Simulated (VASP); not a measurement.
A convergence study with VASP on CeO (space group Fm-3m): one setting is varied, all else stays as given below, so the limit is that of these other settings. Each run relaxes cell and ions from the cell shown. The basis is that of the starting cell, so low cut-offs carry a Pulay error.

```xyz
2
Lattice="0.0000 2.4831 2.4831 2.4831 0.0000 2.4831 2.4831 2.4831 0.0000" Properties=species:S:1:pos:R:3 pbc="T T T"
Ce     0.0000     0.0000     0.0000
O      2.4831     2.4831     2.4831
```

Calculation: PBEsol GGA, VASP's PBE PAW potentials (set 64) (plane waves; VASP 6.6.1). The tightest run used: 800 eV cut-off, 10×10×10 Γ-centred mesh, first-order Methfessel-Paxton smearing of 0.10 eV, potentials Ce O.

```
setting      relaxed volume (Å³/atom)  E (eV/atom)  plane waves
-----------  ------------------------  -----------  -----------
ENCUT = 250                    12.632      -9.5776          291
ENCUT = 300                    13.591      -9.0862          370
ENCUT = 350                    14.248      -8.9272          469
ENCUT = 400                    14.603      -8.8783          568
```

**Question.** These are the cheaper rows. Estimate the results at ENCUT = 800, and how far the last row shown lies from them.

**Answer.** 
| quantity | tightest run | last row shown is off by |
|---|---|---|
| relaxed volume (Å³/atom) | 14.847 | -0.245 |
| E (eV/atom) | -8.8564 | -0.0219 |

Left out are rungs that failed or repeat a setting and relaxations that didn't move; long series are thinned to 24 rows.

The structure comes from a computed database's CeO entry (Fm-3m); how it stands against other phases isn't given here. The run is not spin-polarised, so no magnetic state was tried.
